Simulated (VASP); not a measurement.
# CBrClF₂: screened Coulomb integrals of an active space by constrained RPA

CBrClF₂, molecule in box, 5 atoms in the cell.

| Functional | Screened Coulomb integral, mean over all pairs of target states (eV) | Bare Coulomb integral, mean over all pairs (eV) | Screened exchange between different states, mean (eV) | Bare exchange between different states, mean (eV) |
|---|---|---|---|---|
| LDA | 6.71 | 9.23 | 0.28 | 0.40 |
| PBE | 6.65 | 9.13 | 0.28 | 0.39 |
| r2SCAN | 6.96 | 9.34 | 0.30 | 0.42 |
| PBE0 | 6.88 | 8.84 | 0.27 | 0.37 |
| HSE06 | 6.79 | 8.92 | 0.28 | 0.38 |

Limits: the cutoff lies under the usual one of these potentials, so the numbers hold a basis-set error; the molecule sits in a small periodic box, whose images bear on all the integrals, and no larger one was tried.

## Input of the first row

INCAR.step1:
```
  ENCUT = 420
  PREC = Accurate
  ISMEAR = -1
  SIGMA = 0.02
  LASPH = T
  EDIFF = 1E-7
  GGA = CA
  ALGO = Normal
  NELM = 150
  LWAVE = T
  LCHARG = F
```

INCAR.step2, as INCAR.step1 but for:
```
- ALGO = Normal
- NELM = 150
+ ALGO = Exact
+ NELM = 1
+ NBANDS = 136
+ LOPTICS = T
```

INCAR.step3:
```
  ENCUT = 420
  PREC = Accurate
  ISMEAR = -1
  SIGMA = 0.02
  LASPH = T
  GGA = CA
  ALGO = CRPA
  NBANDS = 136
  ENCUTGW = 90
  PRECFOCK = Fast
  LOCALIZED_BASIS = BLOCH
  LWAVE = F
  LCHARG = F
  NCRPA_BANDS = 16 17
  NTARGET_STATES = 16 17
```

KPOINTS:
```
k-points
0
Gamma
  1 1 1
```

POSCAR:
```
CBrClF2
1.0
    6.9300000000      0.0000000000      0.0000000000
    0.0000000000      7.5500000000      0.0000000000
    0.0000000000      0.0000000000      7.3100000000
F C Cl Br
2 1 1 1
Direct
    0.3605267000      0.4530000100      0.6576881000
    0.6394733000      0.3308410500      0.6409028800
    0.5177705600      0.4381788100      0.5556361100
    0.4564430000      0.3476490000      0.3423119000
    0.6361255400      0.6691589500      0.5300820700
```

Commands (each step's output is kept before the next begins):
```
cat potpaw_LDA.64/F_GW/POTCAR potpaw_LDA.64/C_GW/POTCAR potpaw_LDA.64/Cl_GW/POTCAR potpaw_LDA.64/Br_GW/POTCAR > POTCAR
cp INCAR.step1 INCAR
mpirun -np 4 vasp_std > vasp.out
cp INCAR.step2 INCAR
mpirun -np 4 vasp_std > vasp.out
cp INCAR.step3 INCAR
mpirun -np 4 vasp_std > vasp.out
```

Changes of the last row against the first:
```
(all steps)
- GGA = CA
+ GGA = PE
+ LHFCALC = True
+ HFSCREEN = 0.2
- cat potpaw_LDA.64/F_GW/POTCAR potpaw_LDA.64/C_GW/POTCAR potpaw_LDA.64/Cl_GW/POTCAR potpaw_LDA.64/Br_GW/POTCAR > POTCAR
+ cat potpaw_PBE.64/F_GW/POTCAR potpaw_PBE.64/C_GW/POTCAR potpaw_PBE.64/Cl_GW/POTCAR potpaw_PBE.64/Br_GW/POTCAR > POTCAR
```

VASP 6.6.1 took 453 s on 4 cores (Intel Xeon Platinum 8559C (Emerald Rapids)), a shared host.
